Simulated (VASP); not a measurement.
Al2Pd2PtSe3 (a cell with a defect), 8 atoms in the cell. The cell holds a defect, 8 atoms: a = 5.662 Å, b = 5.743 Å, c = 6.680 Å, α = 62.53°, β = 66.37°, γ = 92.04°. The cell was built by a generator and needn't be a form met in nature.

```yaml
Program: VASP 6.6.1
Task: single point
Functional: PBE
Potentials_or_basis: VASP PAW PBE potentials, release 64 (Se, Pt, Pd, Al)
Cutoff: 520 eV
k_mesh: 3 × 3 × 3
Occupations: fermi-dirac, width 0.1 eV
Spin: no spin polarisation
Dipole_correction: no
Further_INCAR_settings: ALGO = Normal; EDIFF = 1e-06; NBANDS = 37
```

Potentials or basis: VASP PAW PBE potentials, release 64 (Se, Pt, Pd, Al).

The run is started by

```sh
$ cat potpaw_PBE.64/Se/POTCAR potpaw_PBE.64/Pt/POTCAR potpaw_PBE.64/Pd/POTCAR potpaw_PBE.64/Al/POTCAR > POTCAR
$ mpirun -np 1 vasp_std > vasp.out
```

Hardware: 1 thread of AMD EPYC 9R45 (Zen 5) (shared host).

Q: How long does it take, and how much memory?

A: Wall time 67 s on 1 thread of AMD EPYC 9R45 (Zen 5) (shared host), peak memory 0.32 GiB. Counts: scf iterations 15, k points 14.
